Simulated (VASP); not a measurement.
```yaml
crystal:
  lattice:
    - [0.00000, 3.27520, 3.27520]
    - [3.27520, 0.00000, 3.27520]
    - [3.27520, 3.27520, 0.00000]
  atoms:
    - { symbol: Sn, position: [0.00000, 0.00000, 0.00000] }
    - { symbol: Sn, position: [0.25000, 0.25000, 0.25000] }
```

The numbers are results of vdW-DF-cx, VASP's PBE PAW potentials (set 64) (plane waves; VASP), not measurements. Numerical set-up: 520 eV cut-off, 11×11×11 Γ-centred mesh, tetrahedra with Blöchl corrections, potentials Sn_d.

Unless said otherwise, spin-orbit coupling is left out, though it shifts the bands of the heavy elements here.

**Question.** Predict the energy per atom (σ→0), band gap (on the k-mesh) with the smallest direct gap where there is one.

**Answer.** 
| Item | Result |
|---|---|
| band gap (on the k-mesh) | none (metal, semimetal or under 0.01 eV) |
| energy per atom (σ→0) | -0.738 eV/atom |

Total energies compare only between runs with the same potentials, cut-off and functional.

The compound is Sn in the diamond structure, grey tin, stable below 13 °C. It was relaxed first.
